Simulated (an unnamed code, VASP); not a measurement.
# Zn11Si16O43 in two plane-wave programs, part 2 of 2

Aim: how closely do two programs agree when they are given the same cell, functional and k mesh? Of the first pair: The structure shown is frame 25 of the unnamed code's trajectory.

VASP 6.6.1 and the unnamed code.

So far. Step 3 (VASP: single point, PBEsol, pair 1): The run ends at a pressure of -2.97 GPa, with forces up to 3.5 eV/Å.

**6. VASP: single point, PBEsol, pair 2**

Level of this step: PBEsol; plane waves and PAW (Si, Zn, O) (VASP).

The same cell, functional, mesh and smearing now go to VASP, with its own data sets.

The input, INCAR:

```
SYSTEM = Zn11Si16O43
PREC = Accurate
ENCUT = 520
EDIFF = 1E-06
NELM = 120
ISMEAR = 0
SIGMA = 0.025
LREAL = Auto
ALGO = Normal
GGA = PS
NBANDS = 552
LORBIT = 11
LWAVE = .FALSE.
LCHARG = .FALSE.
ISIF = 2
LASPH = .TRUE.
GGA_COMPAT = .FALSE.
EFERMI = MIDGAP
```

The input, POSCAR:

```
Zn11Si16O43
1.0
   12.2452800000      0.0000000000      0.0000000000
    0.0000000000     12.2452800000      0.0000000000
    0.0000000000      0.0000000000     12.2452800000
Si Zn O
32 22 86
Direct
    0.0942812251      0.0178191107      0.6941695086
    0.7818114408      0.7034710517      0.0535389962
    0.6739658056      0.2878170201      0.7062721310
    0.2270425829      0.0809618073      0.8985013001
    0.3991823788      0.5801990645      0.9444618661
    0.8373022095      0.1267590451      0.9289456836
    0.4330974874      0.4615737656      0.4827819372
    0.0932032587      0.7191668953      0.5042840997
    0.1990889551      0.3009976089      0.0165778161
    0.4394917879      0.9822886859      0.8431166948
    0.6424271229      0.1034112736      0.2637016058
    0.8974478330      0.6227460703      0.8228394941
    0.6794699672      0.6927893850      0.7097020240
    0.0005308168      0.7745515007      0.1239416330
    0.4378176734      0.2045196190      0.6972237466
    0.2032783244      0.9462258111      0.4689480355
    0.3656837573      0.8329658448      0.1915105249
    0.1022434767      0.7634533469      0.7558422511
    0.6773385337      0.9888463147      0.4780209191
    0.6462081716      0.2714760299      0.9602883723
    0.0835913919      0.2692384331      0.4341182888
    0.0375246626      0.4667921028      0.7057494806
    0.6634474671      0.7420736806      0.4415252244
    0.3409640286      0.7587004952      0.7871196085
    0.3832987077      0.0679037147      0.2728234879
    0.6975259039      0.4231589641      0.5103272445
    0.4584786955      0.6353223446      0.3211523134
    0.0240419166      0.9915248978      0.0406197327
    0.0521425398      0.9440862112      0.2836603165
    0.3164892922      0.2291413508      0.4730312414
[... 104 atom lines left out ...]
    0.7317676688      0.3187922203      0.4333669790
    0.0478388408      0.8196954255      0.2415706297
    0.6367433003      0.8703843440      0.4241144343
    0.3647119543      0.9431552402      0.2603043785
    0.0196402206      0.8597516757      0.0224086342
    0.3800811415      0.4818754655      0.6085038480
```

The input, KPOINTS:

```
Automatic mesh
0
Gamma
1 1 1
0 0 0
```

Potentials, in the order of the species: Si, Zn and O (PBE family, release 64).

On the command line:

```sh
export OMP_NUM_THREADS=3
mpirun -np 1 vasp_gam
```

Output:

```text
[banner, memory and clock lines left out]
running    1 mpi-ranks, on    1 nodes
[...]
Offloading initialized ...    1 GPUs detected
[...]
[... a notice as in an earlier step ...]

 LDA part: xc-table for (Slater+PW92), standard interpolation
 POSCAR, INCAR and KPOINTS ok, starting setup
[...]
entering main loop
       N       E                     dE             d eps       ncg     rms          rms(c)
DAV:   1     0.158243322927E+05    0.15824E+05   -0.43718E+05  1104   0.202E+03
DAV:   2     0.212377717370E+04   -0.13701E+05   -0.13174E+05  1168   0.579E+02
DAV:   3    -0.844929157257E+03   -0.29687E+04   -0.28378E+04  1192   0.262E+02
DAV:   4    -0.110860640577E+04   -0.26368E+03   -0.26080E+03  1288   0.879E+01
[...]
DAV:  20    -0.983074866790E+03   -0.24912E-05   -0.88306E-05  1368   0.333E-02    0.127E-02
DAV:  21    -0.983074866828E+03   -0.37355E-07   -0.14457E-05  1216   0.131E-02    0.976E-03
DAV:  22    -0.983074867036E+03   -0.20816E-06   -0.27152E-06   896   0.111E-02
   1 F= -.98307487E+03 E0= -.98307487E+03  d E =0.000000E+00
```

From OUTCAR (step 6):

```text
  Total      -37.4240252    -10.7700734    -32.9826119      2.6830893    -17.0813026      4.4520374
  in kB      -32.6553933     -9.3977327    -28.7799124      2.3412055    -14.9047744      3.8847514
  external PRESSURE =     -23.6110128 kB  Pullay stress =       0.0000000 kB

 POSITION                                       TOTAL-FORCE (eV/Angst)
 -----------------------------------------------------------------------------------
[...]
2.34940      0.88210      9.43670        -0.057756     -0.047824      0.074535
     11.62120      4.94880      0.99320        -0.142197      0.786267      0.337523
     11.82090      2.73740      5.98120         1.082023      0.189446     -0.060266
      8.46720      9.64950      0.08450        -1.013945      1.204439     -0.012954
     10.64980      9.29520      1.63430         0.451434      0.144886      0.549556
      4.86030      8.66730     11.00750         0.201593      0.922352     -0.551733
      1.06260      4.91900      5.23130         0.155084      0.122036     -0.136556
      4.64980      2.22500      7.06600         0.466927     -1.042346      0.280176
      4.33580      8.37000      8.30140         0.228297      1.084260      1.517903
     10.56290      2.99720      3.40000        -1.049038      0.198822      0.371493
      1.74100      4.76780     11.40120         1.109104     -0.910158      0.418037
      1.55700      0.38530     11.88300         0.219739      0.255962     -0.506464
     11.94170      6.80090      3.67760         1.032865     -0.643507      0.526605
[...]
-----------------------------------------------------------------------------------
    total drift:                               -0.003681      0.016594      0.019448

  FREE ENERGIE OF THE ION-ELECTRON SYSTEM (eV)
  ---------------------------------------------------
  free  energy   TOTEN  =      -983.0748670357 eV

  energy  without entropy=     -983.0748670357  energy(sigma->0) =     -983.07486704

[... 1 part as in an earlier step ...]

[... 2 further parts left out ...]
[key lines of the parts left out:]
E-fermi :   2.8957
```

The run ends at a pressure of -2.36 GPa, with forces up to 4.4 eV/Å.

**7. Side by side**

Forces on 10 of the 140 atoms, those with the largest forces and the largest differences (eV/Å; atoms numbered as in POSCAR):

```
atom         unnamed x, y, z            VASP x, y, z
 Si6   1.899, -0.157, -0.879   1.894, -0.245, -0.825
Si10     1.625, 1.728, 2.222     1.654, 1.762, 2.214
Si11  -0.449, -2.905, -0.947  -0.465, -2.906, -0.903
Si16    1.465, -1.067, 3.158    1.472, -1.050, 3.157
Si17   1.001, -1.251, -2.690   1.019, -1.244, -2.639
Si19   -1.866, -1.590, 3.694   -1.887, -1.614, 3.688
Si32   -1.657, 0.307, -3.522   -1.651, 0.307, -3.521
 O55    0.969, 0.690, -0.071    1.019, 0.763, -0.123
 O67    0.418, 2.248, -2.195    0.437, 2.300, -2.242
O118    0.611, 0.285, -0.279    0.645, 0.315, -0.374
```

The forces differ by 31 meV/Å r.m.s., which is 3.3 % of the r.m.s. force of 0.930 eV/Å (both taken over all components).

**8. The unnamed code: dynamics, PBEsol**

One frame of this run of dynamics is then solved in both programs, so the motion causes no difference.

The structure compared here is frame 75 of the unnamed code's trajectory.

This is the run of step 2 again, met here at its other cell.

**9. VASP: single point, PBEsol, pair 3**

The same cell, functional, mesh and smearing now go to VASP, with its own data sets.

INCAR is that of step 6.

The input, POSCAR:

```
Zn11Si16O43
1.0
   12.2452800000      0.0000000000      0.0000000000
    0.0000000000     12.2452800000      0.0000000000
    0.0000000000      0.0000000000     12.2452800000
Si Zn O
32 22 86
Direct
    0.0903695138      0.0143075536      0.6948309879
    0.7759071250      0.6983098794      0.0496272850
    0.6799926176      0.2881110109      0.7048103433
    0.2231880365      0.0734487084      0.8964025322
    0.3994192048      0.5702932069      0.9384023885
    0.8446928123      0.1274531901      0.9270919081
    0.4310885500      0.4522885553      0.4826022761
    0.0927867717      0.7163004848      0.5116747024
    0.1906040532      0.3014794272      0.0251688814
    0.4430850091      0.9830318294      0.8441619955
    0.6412838253      0.1000222126      0.2654900500
    0.8956103903      0.6246325115      0.8303770922
    0.6832346831      0.6963989390      0.7050880013
    0.0038545464      0.7750659846      0.1174003371
    0.4361027269      0.2029026694      0.6990203572
    0.1938787843      0.9428204173      0.4763876367
    0.3725843754      0.8328678479      0.1850100610
    0.0998507180      0.7688676780      0.7488191368
    0.6801967779      0.9838811362      0.4914465002
    0.6430722695      0.2818800387      0.9606721937
    0.0778504044      0.2682339644      0.4298962539
    0.0390354488      0.4705568186      0.7158268329
    0.6633739694      0.7392072701      0.4442936380
    0.3382037814      0.7571652098      0.7838775430
    0.3866796023      0.0803166608      0.2693364300
    0.6895391530      0.4246779167      0.5069790156
    0.4517904041      0.6304959952      0.3220016202
    0.0264101760      0.0018064103      0.0450867600
    0.0438536318      0.9462503103      0.2846729515
    0.3212013119      0.2324405812      0.4699443377
[... 104 atom lines left out ...]
    0.7213473273      0.3131002313      0.4347062705
    0.0450622607      0.8183316347      0.2359439719
    0.6389400651      0.8685795670      0.4397286138
    0.3547407654      0.9498190323      0.2566294932
    0.0125191094      0.8704986738      0.0291050919
    0.3892030235      0.4785599023      0.6010070819
```

KPOINTS is that of step 6.

Output:

```text
[... set-up lines as in an earlier step ...]
 entering main loop
       N       E                     dE             d eps       ncg     rms          rms(c)
DAV:   1     0.158523134906E+05    0.15852E+05   -0.43708E+05  1104   0.203E+03
DAV:   2     0.208116233726E+04   -0.13771E+05   -0.13234E+05  1184   0.580E+02
DAV:   3    -0.850780338317E+03   -0.29319E+04   -0.28038E+04  1192   0.262E+02
DAV:   4    -0.111174848677E+04   -0.26097E+03   -0.25815E+03  1288   0.875E+01
[...]
DAV:  21    -0.982637460560E+03   -0.20183E-06   -0.21500E-05  1296   0.185E-02    0.864E-03
DAV:  22    -0.982637461542E+03   -0.98239E-06   -0.10535E-05  1136   0.779E-03    0.725E-03
DAV:  23    -0.982637461508E+03    0.34081E-07   -0.61901E-07   776   0.107E-02
   1 F= -.98263746E+03 E0= -.98263746E+03  d E =0.000000E+00
```

OUTCAR, selected parts (step 9):

```text
  Total       -6.2047393     -5.5157871     -2.3166768      4.5832771     -6.0551919    -12.9927527
  in kB       -5.4141211     -4.8129563     -2.0214819      3.9992682     -5.2836292    -11.3371944
  external PRESSURE =      -4.0828531 kB  Pullay stress =       0.0000000 kB

 POSITION                                       TOTAL-FORCE (eV/Angst)
 -----------------------------------------------------------------------------------
[...]
2.34320      0.65420      9.41010         0.798273      1.432201      0.968146
     11.62960      5.00950      0.96920         0.065754     -0.176145      0.136733
     11.87470      2.75620      6.05430        -0.100363     -0.400248     -0.858051
      8.45120      9.71260      0.08310        -0.337619     -0.275290      0.111035
     10.65490      9.21390      1.58210         0.724919     -0.001899      0.015421
      4.89820      8.62950     10.96430        -0.634796      0.830094     -0.717503
      1.06490      4.89190      5.12300        -0.329994      1.160168      0.223163
      4.63640      2.17600      7.08060         0.198868      0.226220     -0.589414
      4.35670      8.30920      8.31290         0.018393      0.446375      0.582364
     10.52780      2.97060      3.38890         1.156014      0.225238      0.089281
      1.80500      4.70070     11.38340        -0.727099     -0.095640      0.660839
      1.47870      0.37790     11.78830         0.384485     -0.029052      0.121423
     11.95330      6.72950      3.68210         0.575390     -0.013382      0.033240
[...]
-----------------------------------------------------------------------------------
    total drift:                               -0.032588     -0.011379     -0.002641

  FREE ENERGIE OF THE ION-ELECTRON SYSTEM (eV)
  ---------------------------------------------------
  free  energy   TOTEN  =      -982.6374615081 eV

  energy  without entropy=     -982.6374615081  energy(sigma->0) =     -982.63746151

[... 2 parts as in an earlier step ...]

[... 1 further part left out ...]
[key lines of the parts left out:]
E-fermi :   2.7116
```

The run ends at a pressure of -0.41 GPa, with forces up to 4.1 eV/Å.

**10. Side by side**

Forces on 10 of the 140 atoms, those with the largest forces and the largest differences (eV/Å; atoms numbered as in POSCAR):

| atom | unnamed code x, y, z | VASP x, y, z |
| --- | --- | --- |
| Si1 | -2.147, 2.522, -0.523 | -2.177, 2.586, -0.545 |
| Si8 | -2.082, 1.426, -1.192 | -2.082, 1.398, -1.213 |
| Si16 | 2.723, -0.448, -2.591 | 2.730, -0.419, -2.665 |
| Si17 | -2.078, 0.955, 1.764 | -2.113, 0.985, 1.831 |
| Si19 | -2.046, 1.464, -1.478 | -2.058, 1.510, -1.552 |
| Si20 | 1.311, -3.859, -0.366 | 1.349, -3.889, -0.378 |
| O90 | 0.193, -0.126, 1.020 | 0.282, -0.156, 1.097 |
| O97 | -2.041, 1.607, 0.119 | -2.119, 1.660, 0.153 |
| O115 | 0.655, -0.501, -0.623 | 0.764, -0.519, -0.680 |
| O124 | 0.939, 1.250, 1.589 | 1.066, 1.272, 1.593 |

The forces differ by 36 meV/Å r.m.s., which is 3.9 % of the r.m.s. force of 0.921 eV/Å (both taken over all components).

**11. Summary of results**

| Quantity | Value |
| --- | --- |
| r.m.s. force difference (single point, PBEsol, pair 1) | 4.0 % of the r.m.s. force |
| r.m.s. force difference (single point, PBEsol, pair 2) | 3.3 % of the r.m.s. force |
| r.m.s. force difference (single point, PBEsol, pair 3) | 3.9 % of the r.m.s. force |

The r.m.s. force difference is 4.0 % of the r.m.s. force (single point, PBEsol, pair 1), beyond the 3 % picked in this series as the mark of a large difference. What causes the difference of the single point, PBEsol, pair 1 pair stays open here. What causes the difference of the single point, PBEsol, pair 2 pair stays open here. What causes the difference of the single point, PBEsol, pair 3 pair stays open here. How closely two codes agree says nothing of how well the functional describes the real material.

[Lines on the potential files, build, host, timing and source positions are cut from VASP's logs without a mark.]

[Logs are printed without paths, hosts, clocks, repeated set-up lines and the standing remarks that a program may print on its own settings, such as how far it seeks lower states.]

[Hosts, paths, dates, database ids (printed as entryN), source tags and the programs' standing remarks are cut or masked in the printed files.]

[VASP runs that did not converge can be left out without a line of their own.]
